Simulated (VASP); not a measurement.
Input of a VASP 6.6.1 run:

POSCAR

```
TePd
1.0
    4.0347723400      0.0000000000      0.0000000000
   -2.0173861700      3.4942153400      0.0000000000
    0.0000000000      0.0000000000      3.9377379000
Pd Te
1 1
Direct
    0.0000000000      0.0000000000      0.0000000000
    0.6666666667      0.3333333333      0.5000000000
```

The input INCAR.step1:

```
SYSTEM = TePd
  PREC = Accurate
  ENCUT = 600
  EDIFF = 1E-8
  ISMEAR = 0
  SIGMA = 0.02
  LREAL = .FALSE.
  LASPH = .TRUE.
  NELM = 80
  ALGO = Normal
  ISIF = 3
  LWAVE = .FALSE.
  LCHARG = .FALSE.
  GGA = CA
  IBRION = 2
  NSW = 40
  EDIFFG = -0.002
```

INCAR.step2

```
SYSTEM = TePd
  PREC = Accurate
  ENCUT = 600
  EDIFF = 1E-8
  ISMEAR = 0
  SIGMA = 0.02
  LREAL = .FALSE.
  LASPH = .TRUE.
  NELM = 80
  ALGO = Normal
  ISIF = 3
  LWAVE = .FALSE.
  LCHARG = .FALSE.
  GGA = CA
  IBRION = 6
  NFREE = 2
  POTIM = 0.015
  NSW = 1
```

File KPOINTS:

```
Automatic mesh
0
G
  6 6 5
  0 0 0
```

Potentials or basis: VASP PAW LDA potentials, release 64 (Pd, Te).

The run is started by

```console
$ cat potpaw_LDA.64/Pd/POTCAR potpaw_LDA.64/Te/POTCAR > POTCAR
$ cp INCAR.step1 INCAR
$ mpirun -np 1 vasp_std > vasp.out
$ cp CONTCAR POSCAR
$ cp INCAR.step2 INCAR
$ mpirun -np 1 vasp_std > vasp.out
```

Question: Predict the Voigt bulk modulus.

Answer: 114 GPa.

Question: What does it give for the highest phonon frequency at Γ, LO-TO splitting left out?

Answer: 106 cm⁻¹.

Question: What does it give for the space group after relaxing (to 0.05 Å)?

Answer: P-6m2 (No. 187).

Phonon frequencies in cm⁻¹ (negative: imaginary):
| q point | frequencies |
| --- | --- |
| (0.000, 0.000, 0.000) | -53 -53 0 0 0 106 |

Caveat: some modes are imaginary; the elastic tensor has a negative eigenvalue, so either the cell is unstable as it stands or the mesh is too thin. The run has no spin-orbit coupling, so splittings on Te are missing.

The LDA elastic-constant run behind this (2 atoms in its input) took 5.3 min of wall time on one MPI rank of Intel Xeon Platinum 8488C (Sapphire Rapids). The host was shared, so the time is rough.
